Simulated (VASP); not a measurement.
An input for the unnamed code (written as the equivalent of a VASP run, and not itself run):

Unnamed-code input:
```yaml
crystal:
  lattice:
    - [1.9008753, -3.2924126, 0.0000000]
    - [1.9008753, 3.2924126, 0.0000000]
    - [0.0000000, 0.0000000, 5.1393038]
  atoms:
    - { symbol: Mn, position: [0.0000000, 1.0000000, 0.5000000], spin: 2.1 }
    - { symbol: Mn, position: [0.0000000, 1.0000000, 1.0000000], spin: 2.1 }
    - { symbol: Sb, position: [0.3333330, 0.6666670, 0.2500000], spin: -0.1 }
    - { symbol: Sb, position: [0.6666670, 0.3333330, 0.7500000], spin: -0.1 }
kpoints:
  mp_grid: { grid: [9, 9, 6] }
hamiltonian:
  xc: lda
  pseudopotentials: { kind: paw }
magnetization: { spin_polarized: true }
scf:
  occupations: { method: methfessel_paxton, width: 0.1 }
  max_iter: 100
relax:
  max_steps: 40
  f_tol: 0.02
  cell: { p_target: 10 }
output: { forces: true, stress: true, eigenvalues: true }
```

Task: Write the VASP files for the same calculation (LDA).

Result: One answer among several that fit: 
**INCAR**
```
ALGO = Normal
LCHARG = F
IBRION = 2   ! conjugate gradients
LASPH = T   ! aspherical one-centre terms
ISMEAR = 1   ! Methfessel-Paxton
SYSTEM = MnSb
SIGMA = 0.1
PREC = Accurate
EDIFF = 1E-6   ! SCF stop (eV)
NSW = 40   ! most ionic steps
LORBIT = 10
PSTRESS = 100   ! kbar
MAGMOM = 2.1 2.1 -0.1 -0.1
NELM = 100   ! most electronic steps
EDIFFG = -0.02   ! ionic stop
LWAVE = F
LMAXMIX = 4
ISPIN = 2   ! spin-polarised
LREAL = F   ! projection in real space or not
ENCUT = 500   ! plane-wave cut-off (eV)
ISIF = 3   ! ions, shape and volume
```

### POSCAR
```
MnSb
1
    1.9008752790    -3.2924126364     0.0000000000
    1.9008752790     3.2924126364     0.0000000000
    0.0000000000    -0.0000000000     5.1393037610
Mn Sb
2 2
Direct
  0.0000000000   1.0000000000   0.5000000000
  0.0000000000   1.0000000000   1.0000000000
  0.3333330000   0.6666670000   0.2500000000
  0.6666670000   0.3333330000   0.7500000000
```

### KPOINTS
```
kpoints
0
Gamma
  9 9 6
```

POTCAR, in this order: Mn_pv Sb (LDA.64 set). Program: vasp_std.

The two are equivalent in intent, not identical: each code has its own PAW files, so the cut-off isn't converted (ENCUT is set for VASP's; basis.ecutwfc is left out, and the unnamed code then takes the one that its files recommend); the unnamed code stops its SCF on the density residual and VASP on the energy change (EDIFF); the unnamed code's lda is the Perdew-Wang form, while the LDA potentials of VASP carry Perdew-Zunger's.

The compound is MnSb in the NiAs type structure. It was relaxed first under an external pressure of 10 GPa.
